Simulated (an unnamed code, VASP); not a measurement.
# Cross-check of Ta8P (P/Ta(110)) between VASP and the unnamed code, part 3 of 3

Aim: how closely do two programs agree when they are given the same cell, functional and k mesh? Of the first pair: The structure shown is the start of the unnamed-code relaxation below; VASP solves that cell, so the two are compared at the walk's first step.

VASP 6.6.1 and the unnamed code.

So far. Step 4 (Comparison): The forces differ by 2.8 meV/Å r.m.s., which is 0.4 % of the r.m.s. force of 0.705 eV/Å (both taken over all components). Where the cell holds vacuum, a pressure given here is an average over it and none of the material. Step 5 (unnamed code: relaxation, PBE): This is the run of step 2 again, met here at its other cell.

## 6. VASP: single point, PBE, relaxed atoms in a fixed cell, pair 2

Level of this step: PBE; plane waves and PAW (Ta_pv, P) (VASP).

The same cell, functional, mesh and smearing now go to VASP, with its own data sets.

INCAR

```
SYSTEM = Ta8P
PREC = Accurate
ENCUT = 400
EDIFF = 1E-06
NELM = 120
ISMEAR = -1
SIGMA = 0.1
LREAL = .FALSE.
ALGO = Normal
GGA = PE
NBANDS = 115
LASPH = .TRUE.
LORBIT = 11
LWAVE = .FALSE.
LCHARG = .FALSE.
ISIF = 2
LDIPOL = .TRUE.
IDIPOL = 3
DIPOL = 0.5 0.5 0.479
LVHAR = .TRUE.
GGA_COMPAT = .FALSE.
NELMDL = -8
KPAR = 4
```

POSCAR

```
Ta8P
1.0
    4.6810468914     -3.3100000000      0.0000000000
    4.6810468914      3.3100000000      0.0000000000
    0.0000000000      0.0000000000     27.3007348452
Ta P
16 2
Direct
    0.0000000000      0.0000000000      0.3296614560
    0.2500000000      0.2500000000      0.4153926080
    0.0000217175      0.9999838194      0.5007248270
    0.2688591333      0.2435382299      0.5865066244
    0.0000000000      0.5000000000      0.3296614560
    0.2500000000      0.7500000000      0.4153926080
    0.0000116247      0.4999742720      0.5013691114
    0.2314588166      0.7566320696      0.5865140536
    0.5000000000      0.0000000000      0.3296614560
    0.7500000000      0.2500000000      0.4153926080
    0.5000217175      0.9999838194      0.5007248270
    0.7688591333      0.2435382299      0.5865066244
    0.5000000000      0.5000000000      0.3296614560
    0.7500000000      0.7500000000      0.4153926080
    0.5000116247      0.4999742720      0.5013691114
    0.7314588166      0.7566320696      0.5865140536
    0.5000622914      0.5000382951      0.6507705811
    0.0000622914      0.5000382951      0.6507705811
```

KPOINTS

```
Automatic mesh
0
Gamma
6 6 1
0 0 0
```

Potentials, in the order of the species: Ta_pv and P (PBE family, release 64).

Command:

```console
mpirun -np 4 vasp_std
```

Log:

```text
[banner, memory and clock lines left out]
running    4 mpi-ranks, on    1 nodes
[...]
[... a notice as in an earlier step ...]

 LDA part: xc-table for (Slater+PW92), standard interpolation
 POSCAR, INCAR and KPOINTS ok, starting setup
[...]
entering main loop
       N       E                     dE             d eps       ncg     rms          rms(c)
DAV:   1     0.143324860062E+04    0.14332E+04   -0.92787E+04  5848   0.117E+03
DAV:   2    -0.127385637691E+03   -0.15606E+04   -0.15275E+04  5360   0.349E+02
DAV:   3    -0.204448787574E+03   -0.77063E+02   -0.73425E+02  5704   0.669E+01
DAV:   4    -0.208537894248E+03   -0.40891E+01   -0.40185E+01  6200   0.129E+01
[...]
DAV:  39    -0.194824293821E+03   -0.17237E-05   -0.76465E-08  2928   0.487E-04    0.298E-04
DAV:  40    -0.194824294989E+03   -0.11682E-05   -0.77462E-08  3104   0.398E-04    0.128E-04
DAV:  41    -0.194824295230E+03   -0.24056E-06   -0.25827E-08  2768   0.226E-04
   1 F= -.19482430E+03 E0= -.19446139E+03  d E =-.725812E+00
```

OUTCAR, selected parts (step 6):

```text
  Total       -7.4425334     -6.1348771     -3.6777802      0.8691939     -0.0003037     -0.0086037
  in kB      -14.0947071    -11.6182610     -6.9649986      1.6460838     -0.0005751     -0.0162938
  external PRESSURE =     -10.8926556 kB  Pullay stress =       0.0000000 kB

 POSITION                                       TOTAL-FORCE (eV/Angst)
 -----------------------------------------------------------------------------------
      0.00000      0.00000      9.00000        -0.000045      0.000053      0.351230
      2.34052      0.00000     11.34052        -0.016390     -0.023077     -0.399104
      4.68107      3.30987     13.67016         0.001023     -0.000691      0.002607
      2.39856     -0.08381     16.01206        -0.002251     -0.009813     -0.000185
      2.34052      1.65500      9.00000        -0.000087      0.000000      0.431011
      4.68105      1.65500     11.34052         0.016210      0.022510     -0.398897
      2.34046      1.65488     13.68775         0.002590      0.000790      0.003479
      4.62530      1.73832     16.01226        -0.002423      0.011512     -0.002883
      2.34052     -1.65500      9.00000        -0.000045      0.000053      0.351230
      4.68105     -1.65500     11.34052        -0.016390     -0.023077     -0.399104
      7.02160      1.65487     13.67016         0.001023     -0.000691      0.002607
      4.73908     -1.73881     16.01206        -0.002251     -0.009813     -0.000185
      4.68105      0.00000      9.00000        -0.000087      0.000000      0.431011
      7.02157      0.00000     11.34052         0.016210      0.022510     -0.398897
[...]
-----------------------------------------------------------------------------------
    total drift:                                0.000039     -0.000027      0.000538

  FREE ENERGIE OF THE ION-ELECTRON SYSTEM (eV)
  ---------------------------------------------------
  free  energy   TOTEN  =      -194.8242952297 eV

  energy  without entropy=     -194.0984832866  energy(sigma->0) =     -194.46138926

[... 2 parts as in an earlier step ...]

[... 1 further part left out ...]
[key lines of the parts left out:]
E-fermi :  -0.8745
```

## 7. Side by side

What differs besides the data sets and the points named for the pairs above, as far as they apply: the data sets hold 218 valence electrons in the unnamed code (on its default PAW (the set named soft_2) files) and 186 in VASP. Total energies have different zeros and are not compared.

The two programs side by side:

```
                                   quantity  unnamed  VASP  difference
 work function, lower of the two faces (eV)    4.79  4.78        0.00
work function, higher of the two faces (eV)    5.39  5.39        0.00
```

Forces on 10 of the 18 atoms, those with the largest forces and the largest differences (eV/Å; atoms numbered as in POSCAR):

```
atom         unnamed x, y, z            VASP x, y, z
 Ta2  -0.017, -0.023, -0.393  -0.016, -0.023, -0.399
 Ta4   -0.001, -0.001, 0.004   -0.002, -0.010, 0.000
 Ta5     0.000, 0.000, 0.433     0.000, 0.000, 0.431
 Ta6    0.016, 0.023, -0.392    0.016, 0.023, -0.399
 Ta9     0.000, 0.000, 0.353     0.000, 0.000, 0.351
Ta10  -0.017, -0.023, -0.393  -0.016, -0.023, -0.399
Ta13     0.000, 0.000, 0.433     0.000, 0.000, 0.431
Ta14    0.016, 0.023, -0.392    0.016, 0.023, -0.399
 P17   0.001, -0.001, -0.004    0.001, -0.001, 0.013
 P18   0.001, -0.001, -0.004    0.001, -0.001, 0.013
```

The forces differ by 4.6 meV/Å r.m.s., which is 3.0 % of the r.m.s. force of 0.153 eV/Å (both taken over all components). Where the cell holds vacuum, a pressure given here is an average over it and none of the material.

## 8. What came out

```
r.m.s. force difference (single point, PBE, start cell, pair 1)                    : 0.40 % of the r.m.s. force
r.m.s. force difference (single point, PBE, relaxed atoms in a fixed cell, pair 2) : 4.6 meV/Å
```

The r.m.s. force difference is 4.6 meV/Å (single point, PBE, relaxed atoms in a fixed cell, pair 2), within the 12 meV/Å picked in this series as the mark of a large difference. The data sets hold unlike numbers of valence electrons (218 in the unnamed code and 186 in VASP), so part of the differences may come from the potentials. How closely two codes agree says nothing of how well the functional describes the real material.

[Lines on the potential files, build, host, timing and source positions are cut from VASP's logs without a mark.]

[Logs are printed without paths, hosts, clocks, repeated set-up lines and the standing remarks that a program may print on its own settings, such as how far it seeks lower states.]

[Hosts, paths, dates, database ids (printed as entryN), source tags and the programs' standing remarks are cut or masked in the printed files.]

[VASP runs that did not converge can be left out without a line of their own.]
